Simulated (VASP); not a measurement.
Bi$_{2}$Se$_{3}$ (relaxed from the layer:Bi2Te3 structure): the band gap from VASP (plane waves, PAW) at several levels of theory. Gaps are without spin-orbit coupling. Each level names its cell: its own relaxed one, PBE's, or the starting one. A gap is the smallest over the k-mesh and a band path; hybrids may have named points in place of the path, and GW has the mesh alone.  The cell holds a wide vacuum, so values per volume refer to the whole cell.

```csv
level,band gap (eV)
PBEsol (own relaxed cell),0.85
HSE06 (PBE's cell),1.44
```

The two cells differ in the in-plane lattice constant (4.10 Å for PBEsol, 4.18 Å for HSE06), so the gaps differ by strain as well as by functional. The cell of the PBEsol run:

```
Bi2Se3
1.0
    4.10365     0.00000     0.00000
   -2.05182     3.55387     0.00000
    0.00000     0.00000    22.92700
Bi Se
2 3
Direct
  0.33333   0.66667   0.41620
  0.00000   0.00000   0.58380
  0.00000   0.00000   0.34773
  0.66667   0.33333   0.50000
  0.33333   0.66667   0.65227
```

Only levels that ran to the end are used. Left out are those held back, those with too coarse a band path, GW runs whose mesh misses a band edge, hybrids' fits of cells that aren't cubic and levels without matching references; a question may draw on a part of the rest.

The cell is a sheet or thin cut with vacuum, built from a generated structure.
